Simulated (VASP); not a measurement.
Calculation: PBEsol GGA, VASP's PBE PAW potentials (set 64) (plane waves; VASP).

Gaps are without spin-orbit coupling.

Question: Order these relaxed crystals by band gap, smallest first: SiSe2, Ibam (72); C, Fd-3m (227); MgS, P6_3mc (186); BeBr2, Ibam (72).

Answer: SiSe2, Ibam (72) (1.62 eV), MgS, P6_3mc (186) (3.30 eV), C, Fd-3m (227) (4.03 eV), BeBr2, Ibam (72) (5.16 eV)
